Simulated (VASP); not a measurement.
These are PBEsol GGA with spin-orbit coupling, VASP's PBE PAW potentials (set 64) (plane waves; VASP) values and carry that method's errors.

VASP ran on this input.

KPOINTS_OPT:
```
k-points along high-symmetry lines
5
Line-mode
Reciprocal
  0.000000   0.000000   0.000000 ! GAMMA
  0.500000   0.000000   0.000000 ! M

  0.500000   0.000000   0.000000 ! M
  0.333333   0.333333   0.000000 ! K

  0.333333   0.333333   0.000000 ! K
  0.000000   0.000000   0.000000 ! GAMMA

  0.000000   0.000000   0.000000 ! GAMMA
  0.000000   0.000000   0.500000 ! A

  0.000000   0.000000   0.500000 ! A
  0.500000   0.000000   0.500000 ! L

  0.500000   0.000000   0.500000 ! L
  0.333333   0.333333   0.500000 ! H

  0.333333   0.333333   0.500000 ! H
  0.000000   0.000000   0.500000 ! A

  0.500000   0.000000   0.500000 ! L
  0.500000   0.000000   0.000000 ! M

  0.333333   0.333333   0.500000 ! H
  0.333333   0.333333   0.000000 ! K
```

**POSCAR**
```
WS2
1
    3.1466776899     0.0000000000     0.0000000000
   -1.5733388450     2.7251026302     0.0000000000
    0.0000000000     0.0000000000    17.0024455922
W S
1 2
Direct
  0.0000000000   0.0000000000   0.0000000000
  0.3333330000   0.6666670000   0.9078014694
  0.3333330000   0.6666670000   0.0921985306
```

**KPOINTS**
```
Automatic mesh
0
Gamma
7 7 2
0 0 0
```

INCAR:
```
! general
SYSTEM    =WS2
PREC      =Accurate
ENCUT     =400   ! plane-wave cut-off (eV)
LREAL     =.False.
LASPH     =.True.

! electronic loop
EDIFF     =1E-6   ! SCF stop (eV)
NELM      =100   ! most electronic steps
ALGO      =Normal   ! blocked Davidson
LMAXMIX   =6

! smearing
ISMEAR    =0   ! Gaussian
SIGMA     =0.05   ! width (eV)

! functional
GGA       =PS
GGA_COMPAT=.False.

! spin
MAGMOM    =0 0 0 0 0 0 0 0 0
LSORBIT   =.True.

! output
LWAVE     =.False.
LCHARG    =.False.
```

POTCAR, in this order: W_sv S (PBE.64 set). Program: vasp_ncl.

Output

### OSZICAR
```
       N       E                     dE             d eps       ncg     rms          rms(c)
DAV:   1     0.204046034259E+03    0.20405E+03   -0.11420E+04  2000   0.108E+03
DAV:   2    -0.965762252450E+01   -0.21370E+03   -0.20805E+03  2148   0.297E+02
DAV:   3    -0.268793542799E+02   -0.17222E+02   -0.17088E+02  2166   0.822E+01
DAV:   4    -0.273024448527E+02   -0.42309E+00   -0.42062E+00  2080   0.142E+01
DAV:   5    -0.273154519403E+02   -0.13007E-01   -0.12953E-01  2272   0.256E+00    0.282E+01
DAV:   6    -0.262034187330E+02    0.11120E+01   -0.39409E+00  1878   0.189E+01    0.119E+01
DAV:   7    -0.260762676035E+02    0.12715E+00   -0.12882E+00  1868   0.804E+00    0.471E+00
DAV:   8    -0.260101069406E+02    0.66161E-01   -0.18844E-01  1880   0.417E+00    0.146E+00
DAV:   9    -0.260093334624E+02    0.77348E-03   -0.28093E-02  2078   0.122E+00    0.765E-01
DAV:  10    -0.260076924369E+02    0.16410E-02   -0.32447E-03  2000   0.497E-01    0.378E-01
DAV:  11    -0.260071087070E+02    0.58373E-03   -0.18550E-03  1924   0.394E-01    0.445E-02
DAV:  12    -0.260070138170E+02    0.94890E-04   -0.29754E-04  2028   0.138E-01    0.382E-02
DAV:  13    -0.260069450378E+02    0.68779E-04   -0.11865E-04  1908   0.589E-02    0.201E-02
DAV:  14    -0.260069126810E+02    0.32357E-04   -0.89269E-05  1762   0.394E-02    0.183E-02
DAV:  15    -0.260069349878E+02   -0.22307E-04   -0.17543E-05  1934   0.305E-02    0.995E-03
DAV:  16    -0.260069560203E+02   -0.21032E-04   -0.11331E-05  1604   0.168E-02    0.656E-03
DAV:  17    -0.260069884231E+02   -0.32403E-04   -0.31275E-06  1648   0.726E-03    0.271E-03
DAV:  18    -0.260070179499E+02   -0.29527E-04   -0.63509E-06  1646   0.877E-03    0.408E-03
DAV:  19    -0.260070416676E+02   -0.23718E-04   -0.48468E-07  1290   0.241E-03    0.244E-03
DAV:  20    -0.260070738904E+02   -0.32223E-04   -0.27810E-06  1544   0.549E-03    0.202E-03
DAV:  21    -0.260070787774E+02   -0.48870E-05   -0.26409E-07  1392   0.155E-03    0.108E-03
DAV:  22    -0.260070816024E+02   -0.28250E-05   -0.22180E-07  1292   0.141E-03    0.286E-04
DAV:  23    -0.260070822137E+02   -0.61123E-06   -0.32843E-08  1012   0.698E-04
   1 F= -.26007082E+02 E0= -.26007082E+02  d E =-.807093E-11  mag=    -0.0000     0.0000    -0.0000
       N       E                     dE             ncg
       N       E                     dE             ncg
```

OUTCAR:
```
------------------------ aborting loop because EDIFF is reached ----------------------------------------
  FORCE on cell =-STRESS in cart. coord.  units (eV):
  Direction    XX          YY          ZZ          XY          YZ          ZX
  --------------------------------------------------------------------------------------
  Total        0.0681222      0.0681222      0.0397957     -0.0000000      0.0000000      0.0000000
  in kB        0.7486053      0.7486052      0.4373203     -0.0000000      0.0000000      0.0000000
  external PRESSURE =       0.6448436 kB  Pullay stress =       0.0000000 kB
  volume of cell :      145.80
      direct lattice vectors                 reciprocal lattice vectors
     3.146677690  0.000000000  0.000000000     0.317795497  0.183479328  0.000000000
    -1.573338845  2.725102630  0.000000000     0.000000000  0.366958656  0.000000000
     0.000000000  0.000000000 17.002445592     0.000000000  0.000000000  0.058815068
 POSITION                                       TOTAL-FORCE (eV/Angst)
 -----------------------------------------------------------------------------------
      0.00000      0.00000      0.00000         0.000000     -0.000000      0.000000
     -0.00000      1.81674     15.43485        -0.000000      0.000000     -0.021450
     -0.00000      1.81674      1.56760        -0.000000      0.000000      0.021450
 -----------------------------------------------------------------------------------
    total drift:                                0.001532     -0.000887     -0.000000
  FREE ENERGIE OF THE ION-ELECTRON SYSTEM (eV)
  ---------------------------------------------------
  free  energy   TOTEN  =       -26.0070822137 eV

  energy  without entropy=      -26.0070822137  energy(sigma->0) =      -26.00708221

 Ion:    1  E_soc:     -1.4927862

 Ion:    2  E_soc:     -0.0030022

 Ion:    3  E_soc:     -0.0030022
```
(Selected blocks of OUTCAR.)

The cell holds a wide vacuum, so values per volume refer to the whole cell.

The cell is a sheet with vacuum, built from a database entry that may be metastable or hypothetical.
